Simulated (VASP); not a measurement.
VASP runs on WSi2 (MoSi2 type) share one base input (PBE GGA, plane waves, VASP's PBE PAW potentials (set 64)) and change the settings named in each case.

### KPOINTS
```
Automatic
0
G
  12 12 12
0 0 0
```

POSCAR:
```
WSi2
4.582770
 -0.3524944520   0.3565924103   0.8652107786
  0.3524944520  -0.3565924103   0.8652107786
  0.3524944520   0.3565924103  -0.8652107786
Si W
2 1
Cartesian
 -0.0000000000   0.0000000000   1.1507303356
  0.0000000000  -0.0000000000   0.5796912217
  0.0116936510  -0.0000000000  -0.0000000000
```

### INCAR
```
ALGO = Normal
EDIFF = 1E-6
ENCUT = 400
GGA = PE
ISIF = 2
ISMEAR = 1
LASPH = .TRUE.
LCHARG = .FALSE.
LMAXMIX = 6
LREAL = .FALSE.
LWAVE = .FALSE.
NELM = 100
PREC = Accurate
SIGMA = 0.1
SYSTEM = WSi2
```

POTCAR, in this order: Si W_sv (PBE.64 set). Program: vasp_std.

| change | E(σ→0) (eV/atom) | pressure (GPa) |
|---|---|---|
| base run | -8.2623 | -4.07 |
| ENCUT = 520, POTCAR Si W (PBE.64 set) | -8.2868 | [?] |
| ENCUT = 520, POTCAR Si_GW W_sv (PBE.64 set) | -8.2610 | -3.91 |
| ENCUT = 520 | -8.2625 | -4.04 |
| ENCUT = 800 | -8.2627 | -4.00 |

What belongs in the gaps?

- ENCUT = 520, POTCAR Si W (PBE.64 set), pressure (GPa): -4.83

Energies of different potentials or functionals have different zeros. Unless said otherwise, spin-orbit coupling is left out, though it shifts the bands of the heavy elements here.

Left out are runs that ran out of time, are held back, or changed the cell or the kind of run, fixed moments of cells without a moment, rows past the twelfth, gaps on odd meshes, pressures of charged cells and columns that move by less than the noise.

The compound is WSi2 in the MoSi2 type structure. The cell was distorted on purpose: it is strained from tetragonal to orthorhombic and the W atom is moved off its site (space group Imm2), so forces remain on the atoms. It was not relaxed at this level.
